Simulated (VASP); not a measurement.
# LuSb (rocksalt type) (Fm-3m) in VASP: further runs

LuSb (rocksalt type) is run at these levels: LDA; tasks: relaxation of cell and atoms, single point.

All numbers are computed with VASP 6.6.1; they aren't measurements. Logs are shortened: lines on timing, memory, paths and dates and some standing lists are left out, and cuts for length are marked.

### 1 The cell of the first run

The structure is cubic, space group Fm-3m (No. 225). Conventional cell: a = 5.325 Å, b = 5.325 Å, c = 5.325 Å, α = 90.00°, β = 90.00°, γ = 90.00°. Lu (site symmetry m-3m) has 6 Sb at 2.66 Å within 3.5 Å. Sb (site symmetry m-3m) has 6 Lu at 2.66 Å within 3.5 Å.

### 2 Relaxation of cell and atoms, LDA, target pressure 45 GPa, at which the enthalpy is minimised

INCAR reads:

```
PREC = Accurate
ENCUT = 600
EDIFF = 1E-7
ISMEAR = -1
SIGMA = 0.1
LREAL = F
LASPH = T
NELM = 60
ALGO = Normal
ISIF = 3
LWAVE = F
LCHARG = F
GGA = CA
IBRION = 2
NSW = 60
EDIFFG = -0.005
PSTRESS = 450.0
```

KPOINTS reads:

```
regular mesh
0
Gamma
  12 12 12
```

POSCAR reads:

```
LuSb
1.0
    0.0000000000      2.6626648971      2.6626648971
    2.6626648971      0.0000000000      2.6626648971
    2.6626648971      2.6626648971      0.0000000000
Lu Sb
1 1
Direct
    0.0000000000      0.0000000000      0.0000000000
    0.5000000000      0.5000000000      0.5000000000
```

Potentials or basis: VASP PAW PBE potentials, release 64 (Lu, Sb).

Launch:

```
$ cat potpaw_PBE.64/Lu/POTCAR potpaw_PBE.64/Sb/POTCAR > POTCAR
$ mpirun -np 1 vasp_std > vasp.out
```

OUTCAR:

```text
PREC = Accurate
   ENCUT = 600
   EDIFF = 1E-7
   ISMEAR = -1
   LREAL = F
   LASPH = T
   NELM = 60
   ISIF = 3
   GGA = CA
   IBRION = 2
   NSW = 60
   EDIFFG = -0.005
   PSTRESS = 450.0

 ion  position               nearest neighbor table
   1  0.000  0.000  0.000-   2 2.66   2 2.66   2 2.66   2 2.66   2 2.66   2 2.66
   2  0.500  0.500  0.500-   1 2.66   1 2.66   1 2.66   1 2.66   1 2.66   1 2.66

  LATTYP: Found a face centered cubic cell.
 ALAT       =     5.3253297942

  Lattice vectors:

 A1 = (   0.0000000000,   2.6626648971,   2.6626648971)
 A2 = (   2.6626648971,   0.0000000000,   2.6626648971)
 A3 = (   2.6626648971,   2.6626648971,   0.0000000000)

Analysis of symmetry for initial positions (statically):
=====================================================================
 Subroutine PRICEL returns:
 Original cell was already a primitive cell.

 Routine SETGRP: Setting up the symmetry group for a
 face centered cubic supercell.

 Subroutine GETGRP returns: Found 48 space group operations
 (whereof 48 operations were pure point group operations)
 out of a pool of 48 trial point group operations.

The static configuration has the point symmetry O_h .

Analysis of symmetry for dynamics (positions and initial velocities):
=====================================================================
 Subroutine PRICEL returns:
 Original cell was already a primitive cell.

 Routine SETGRP: Setting up the symmetry group for a
 face centered cubic supercell.

 Subroutine GETGRP returns: Found 48 space group operations
 (whereof 48 operations were pure point group operations)
 out of a pool of 48 trial point group operations.

The dynamic configuration has the point symmetry O_h .

 Subroutine INISYM returns: Found 48 space group operations
 (whereof 48 operations are pure point group operations),
 and found     1 'primitive' translations

----------------------------------------------------------------------------------------

                                     Primitive cell

  volume of cell :      37.7554

  direct lattice vectors                    reciprocal lattice vectors
[... 82 lines left out ...]
   LNONCOLLINEAR =      F non collinear calculations
   LSORBIT =      F    spin-orbit coupling
   LASPH  =      T    aspherical Exc in radial PAW
   ENCUT  =  600.0 eV  44.10 Ry    6.64 a.u.   7.52  7.52  7.52*2*pi/ulx,y,z
   NELM   =     60;   NELMIN=  2; NELMDL= -5     # of ELM steps
   EDIFF  = 0.1E-06   stopping-criterion for ELM
   LREAL  =      F    real-space projection
   EDIFFG = -.5E-02   stopping-criterion for IOM
   NSW    =     60    number of steps for IOM
   IBRION =      2    ionic relax: 0-MD 1-quasi-New 2-CG
   NFREE  =      1    steps in history (QN), initial steepest desc. (CG)
   ISIF   =      3    stress and relaxation
   ISYM   =      2    0-nonsym 1-usesym 2-fastsym
   POTIM  = 0.5000    time-step for ionic-motion
   TEBEG  =    0.0;   TEEND  =   0.0 temperature during run
   PSTRESS=  450.0 pullay stress
   NELECT =      30.0000    total number of electrons
   NUPDOWN=      -1.0000    fix difference up-down
   EMIN   =  10.00;   EMAX   =-10.00  energy-range for DOS
   EFERMI =   0.00;   METHOD = LEGACY
   ISMEAR =    -1;   SIGMA  =   0.10  broadening in eV -4-tet -1-fermi 0-gaus
   EFERMI_NEDOS =   21; number of points for ismear=-14 and -15
   IALGO  =     38    algorithm
   IMIX   =      4    mixing-type and parameters
     AMIX     =   0.40;   BMIX     =  1.00
     AMIX_MAG =   1.60;   BMIX_MAG =  1.00
  volume/ion in A,a.u.               =      18.88       127.39
  Fermi-wavevector in a.u.,A,eV,Ry     =   1.516313  2.865415 31.282567  2.299204
  Thomas-Fermi vector in A             =   2.625719
   LORBIT       =      0    0 simple, 1 ext, 2 COOP (PROOUT), +10 PAW based schemes
   GGA     = CA    functional components
   LHFCALC =     F    Hartree Fock is set to
   AEXX    =    0.0000 exact exchange contribution
   IVDW    =     0    specifies the selected vdW correction
   LEPSILON=     F    determine dielectric tensor
   LRPA    =     F    only Hartree local field effects (RPA)
 conjugate gradient relaxation of ions
 non-spin polarized calculation
  energy-cutoff  :      600.00
  volume of cell :       37.76
 maximum number of plane-waves:      1283
   NGX = 15   NGY = 15   NGZ = 15

--------------------------------------- Ionic step        1  -------------------------------------------

 number of electron      29.9999997 magnetization

 Free energy of the ion-electron system (eV)
  ---------------------------------------------------
  ext. energy  EPLUGINS =         0.00000000
  ---------------------------------------------------
  free energy    TOTEN  =       -10.50298166 eV

  energy without entropy =      -10.48986479  energy(sigma->0) =      -10.49642323

------------------------ aborting loop because EDIFF is reached ----------------------------------------

  FORCE on cell =-STRESS in cart. coord.  units (eV):
  Direction    XX          YY          ZZ          XY          YZ          ZX
  --------------------------------------------------------------------------------------
  -------------------------------------------------------------------------------------
  Total       10.7974287     10.7974287     10.7974287     -0.0000000      0.0000000      0.0000000
  in kB      458.1961069    458.1961069    458.1961069     -0.0000000      0.0000000      0.0000000
  external PRESSURE =       8.1961069 kB  Pullay stress =     450.0000000 kB
[... 63 lines left out ...]
--------------------------------------- Ionic step        3  -------------------------------------------

 number of electron      29.9999998 magnetization

 Free energy of the ion-electron system (eV)
  ---------------------------------------------------
  ext. energy  EPLUGINS =         0.00000000
  ---------------------------------------------------
  free energy    TOTEN  =       -10.54120235 eV

  energy without entropy =      -10.52812648  energy(sigma->0) =      -10.53466442

 E-fermi :   8.0793     XC(G=0): -12.5352

 val. band max:        8.0791994989   @ k =   0.4167   0.3333   0.0000
 cond. band min:       8.1409351655   @ k =   0.0833   0.0833   0.0000
 fundamental gap:      0.0617356665
 Fermi energy:         8.0792968895

 k-point     1 :       0.0000    0.0000    0.0000
  band No.  band energies     occupation
      1     -47.1838      2.00000
      2     -18.1629      2.00000
      3     -18.1629      2.00000
      4     -18.1629      2.00000
      5      -4.2365      2.00000
      6       3.3841      2.00000
[... 505 lines left out ...]
      6       2.2773      2.00000
[... 11 lines left out ...]
     18      12.0552      0.00000
     19      14.5659      0.00000

 [... further k-points ...]
[... 5 lines left out ...]
  --------------------------------------------------------------------------------------
  -------------------------------------------------------------------------------------
  Total       10.6406738     10.6406738     10.6406738     -0.0000000     -0.0000000      0.0000000
  in kB      449.9372010    449.9372010    449.9372010     -0.0000000     -0.0000000      0.0000000
  external PRESSURE =      -0.0627990 kB  Pullay stress =     450.0000000 kB
[... 21 lines left out ...]
  energy  without entropy=      -10.5281264850  energy(sigma->0) =      -10.53466442

  enthalpy is  TOTEN    =         0.1009565773 eV   P V=       10.6421589314

 reached required accuracy - stopping structural energy minimisation
```

OSZICAR:

```text
N       E                     dE             d eps       ncg     rms          rms(c)
DAV:   1     0.142409747449E+03    0.14241E+03   -0.13309E+04  3385   0.544E+03
DAV:   2     0.104312790966E+01   -0.14137E+03   -0.13735E+03  2869   0.461E+02
DAV:   3    -0.102517836360E+02   -0.11295E+02   -0.11034E+02  2970   0.996E+01
[... 28 lines left out ...]
DAV:   4    -0.105381756119E+02   -0.20757E-02   -0.90938E-03  5156   0.103E+00    0.156E-01
DAV:   5    -0.105402000982E+02   -0.20245E-02   -0.18925E-03  5280   0.367E-01    0.917E-02
DAV:   6    -0.105411810866E+02   -0.98099E-03   -0.22550E-03  5123   0.659E-01    0.169E-02
DAV:   7    -0.105412014634E+02   -0.20377E-04   -0.21058E-04  3148   0.792E-02    0.122E-02
DAV:   8    -0.105412024299E+02   -0.96656E-06   -0.78612E-06  4239   0.189E-02    0.479E-03
DAV:   9    -0.105412023542E+02    0.75769E-07   -0.48379E-07  2969   0.126E-02
   3 F= 0.10095658E+00 E0= 0.10749451E+00  d E =-.348577E-03
```

Wall time 2.8 min (1 thread of Intel Xeon 6975P-C, shared host); peak memory 0.22 GiB.

What came out:

```
Free energy                                                : -10.5412 eV
Relaxed volume                                             : 18.95 Å³/atom
Relaxed cell                                               : a = 3.770 Å, b = 3.770 Å, c = 3.770 Å, α = 60.00°, β = 60.00°, γ = 60.00°
Space group after relaxing (to 0.1 Å)                      : Fm-3m (No. 225)
Energy change on relaxing (the run minimises the enthalpy) : -19.1 meV/atom
Ionic steps                                                : 3
Pressure after relaxing                                    : 45.0 GPa
Band gap on the k mesh                                     : zero (bands 15 and 16 overlap by 1.26 eV)
```

Step by step:
```csv
step,energy change (eV),largest force (eV/Å),pressure (GPa),volume (Å³)
1,0.0000,0.0000,45.82,37.76
2,-0.1464,0.0000,42.73,38.29
3,-0.0382,0.0000,44.99,37.89
```

Final structure:
```xyz
2
Lattice="0.0000 2.6658 2.6658 2.6658 0.0000 2.6658 2.6658 2.6658 0.0000" Properties=species:S:1:pos:R:3 pbc="T T T"
Lu    0.0000    0.0000    0.0000
Sb    2.6658    2.6658    2.6658
```

Caveat: the cell is relaxed towards a set pressure, so the run minimises the enthalpy, not the energy; the PAW data sets were made with another functional, which shifts forces and pressure a little; spin-orbit coupling is left out, which moves the levels of the heavy elements.

### 3 Single point, LDA

INCAR reads:

```
SYSTEM = LuSb
ALGO = Normal ; EDIFF = 1E-6
ENCUT = 520 ; GGA = CA
ISIF = 2 ; ISMEAR = -1
LASPH = .True. ; LCHARG = .True.
LELF = .True. ; LREAL = .False.
LVHAR = .True. ; LWAVE = .False.
NBANDS = 22 ; NELM = 80
PREC = Accurate ; SIGMA = 0.1
```

KPOINTS reads:

```
k-points
0
Gamma
  12 12 12
  0 0 0
```

POSCAR reads:

```
LuSb
1.0
    0.0000000000      2.6613223220      2.6613223220
    2.6613223220      0.0000000000      2.6613223220
    2.6613223220      2.6613223220      0.0000000000
Lu Sb
1 1
Direct
    0.0000000000      0.0000000000      0.0000000000
    0.5000000000      0.5000000000      0.5000000000
```

Potentials or basis: VASP PAW PBE potentials, release 64 (Lu, Sb).

Launch:

```
$ cat potpaw_PBE.64/Lu/POTCAR potpaw_PBE.64/Sb/POTCAR > POTCAR
$ mpirun -np 1 vasp_std > vasp.out
```

Run time: 37 s. Hardware: 1 thread of Intel Xeon Platinum 8488C (Sapphire Rapids), shared host; peak memory 0.2 GiB.

The run converged. Its results:

```yaml
Free_energy: -10.4863 eV
Pressure: 46.2 GPa
Band_gap_on_the_k_mesh: zero (bands 15 and 16 overlap by 1.24 eV)
```

Levels at points of the mesh, in eV from the Fermi level:
| k point | band 11 | band 12 | band 13 | band 14 | band 15 | band 16 | band 17 | band 18 | band 19 | band 20 |
| --- | --- | --- | --- | --- | --- | --- | --- | --- | --- | --- |
| (0.00, 0.00, 0.00) | -4.53 | -4.53 | 0.87 | 0.87 | 0.87 | 2.26 | 2.26 | 2.26 | 2.38 | 2.38 |
| (0.50, 0.00, 0.00) | -4.55 | -4.53 | -4.51 | -2.64 | -2.64 | 3.96 | 3.96 | 4.27 | 4.65 | 8.11 |
| (0.50, 0.50, 0.00) | -4.57 | -4.54 | -3.71 | -1.68 | -0.19 | -0.19 | 3.90 | 3.96 | 5.32 | 5.32 |

Caveat: the cell is squeezed below the rest volume of this level; the PAW data sets were made with another functional, which shifts forces and pressure a little; spin-orbit coupling is left out, which moves the levels of the heavy elements.

### 4 Single point, LDA

INCAR reads:

```
ALGO = Normal
EDIFF = 1E-6
ENCUT = 520
GGA = CA
ISIF = 2
ISMEAR = -1
LASPH = True
LCHARG = False
LREAL = False
LWAVE = False
NBANDS = 22
NELM = 100
PREC = Accurate
SIGMA = 0.1
```

KPOINTS reads:

```
k-points
0
Gamma
  12 12 12
```

POSCAR is that of step 3.

Launch:

```
$ cat potpaw_PBE.64/Lu/POTCAR potpaw_PBE.64/Sb/POTCAR > POTCAR
$ mpirun -np 1 vasp_std > vasp.out
```

It took 36 s on 1 thread of Intel Xeon Platinum 8488C (Sapphire Rapids), shared host; peak memory 0.2 GiB.

The run converged. Its results:

- Free energy: -10.4863 eV
- Pressure: 46.2 GPa
- Band gap on the k mesh: zero (bands 15 and 16 overlap by 1.24 eV)

Levels at points of the mesh, in eV from the Fermi level:
```
           k point  band 11  band 12  band 13  band 14  band 15  band 16  band 17  band 18  band 19  band 20
(0.00, 0.00, 0.00)    -4.53    -4.53     0.87     0.87     0.87     2.26     2.26     2.26     2.38     2.38
(0.50, 0.00, 0.00)    -4.55    -4.53    -4.51    -2.64    -2.64     3.96     3.96     4.27     4.65     8.11
(0.50, 0.50, 0.00)    -4.57    -4.54    -3.71    -1.68    -0.19    -0.19     3.90     3.96     5.32     5.32
```

Caveat: the cell is squeezed below the rest volume of this level; the PAW data sets were made with another functional, which shifts forces and pressure a little; spin-orbit coupling is left out, which moves the levels of the heavy elements.

### 5 Relaxation of cell and atoms, LDA, target pressure 45 GPa, at which the enthalpy is minimised

INCAR reads:

```
ALGO = Normal ; EDIFF = 1E-6
EDIFFG = -0.005 ; ENCUT = 600
GGA = CA ; IBRION = 2
ISIF = 3 ; ISMEAR = -1
LASPH = T ; LCHARG = F
LREAL = F ; LWAVE = F
NELM = 80 ; NSW = 32
PREC = Accurate ; PSTRESS = 450.0
SIGMA = 0.1
```

KPOINTS is that of step 4.

POSCAR is that of step 4.

Launch:

```
$ cat potpaw_PBE.64/Lu/POTCAR potpaw_PBE.64/Sb/POTCAR > POTCAR
$ mpirun -np 1 vasp_std > vasp.out
```

It took 3.3 min on 1 thread of Intel Xeon Platinum 8488C (Sapphire Rapids), shared host; peak memory 0.23 GiB.

Results (log left out):

```
Free energy                                                : -10.5440 eV
Relaxed volume                                             : 18.95 Å³/atom
Relaxed cell                                               : a = 3.770 Å, b = 3.770 Å, c = 3.770 Å, α = 60.00°, β = 60.00°, γ = 60.00°
Space group after relaxing (to 0.1 Å)                      : Fm-3m (No. 225)
Energy change on relaxing (the run minimises the enthalpy) : -28.7 meV/atom
Ionic steps                                                : 7
Pressure after relaxing                                    : 45.0 GPa
Band gap on the k mesh                                     : zero (bands 15 and 16 overlap by 1.26 eV)
```

The path:
```csv
step,energy change (eV),largest force (eV/Å),pressure (GPa),volume (Å³)
1,0.0000,0.0000,46.00,37.70
2,-0.1779,0.0000,42.44,38.34
3,-0.0535,0.0000,44.84,37.89
4,-0.0460,0.0000,45.15,37.86
5,-0.0496,0.0000,45.17,37.87
6,-0.0516,0.0000,45.19,37.88
7,-0.0574,0.0000,44.96,37.90
```

Final structure:
```
Lu Sb
1.0
     0.00000    2.66606    2.66606
     2.66606    0.00000    2.66606
     2.66606    2.66606    0.00000
Lu Sb
1 1
Direct
  0.00000 0.00000 0.00000
  0.50000 0.50000 0.50000
```

Levels at points of the mesh, in eV from the Fermi level:
| k point | band 12 | band 13 | band 14 | band 15 | band 16 | band 17 | band 18 | band 19 |
| --- | --- | --- | --- | --- | --- | --- | --- | --- |
| (0.00, 0.00, 0.00) | -4.53 | 0.87 | 0.87 | 0.87 | 2.24 | 2.24 | 2.24 | 2.38 |
| (0.50, 0.00, 0.00) | -4.53 | -4.51 | -2.63 | -2.63 | 3.95 | 3.95 | 4.25 | 4.64 |
| (0.50, 0.50, 0.00) | -4.54 | -3.71 | -1.66 | -0.20 | -0.20 | 3.89 | 3.92 | 5.30 |

Caveat: the cell is relaxed towards a set pressure, so the run minimises the enthalpy, not the energy; the PAW data sets were made with another functional, which shifts forces and pressure a little; spin-orbit coupling is left out, which moves the levels of the heavy elements.

### 6 The runs side by side

| task | cell | cutoff (eV) | gap on the mesh (eV) | pressure (GPa) |
| --- | --- | --- | --- | --- |
| relaxation of cell and atoms | relaxed to 45 GPa from a = 3.766 Å, angles 60.0°, 2 atoms | 600 | none | 45.0 |
| single point | a = 3.764 Å, angles 60.0°, 2 atoms | 520 | none | 46.2 |
| relaxation of cell and atoms | relaxed to 45 GPa from a = 3.764 Å, angles 60.0°, 2 atoms | 600 | none | 45.0 |

Alike in all rows: level LDA; potentials or basis VASP PAW PBE potentials, release 64 (Lu, Sb); no spin polarisation; k mesh 12 × 12 × 12; smearing fermi-dirac 0.1 eV.

Caveats: the PAW data sets were made with another functional, which shifts forces and pressure a little; spin-orbit coupling is left out, which moves the levels of the heavy elements; the cell is relaxed towards a set pressure, so the run minimises the enthalpy, not the energy (at least some runs); the cell is squeezed below the rest volume of this level (at least some runs).

Absolute energies hang on the potentials; compare differences alone.
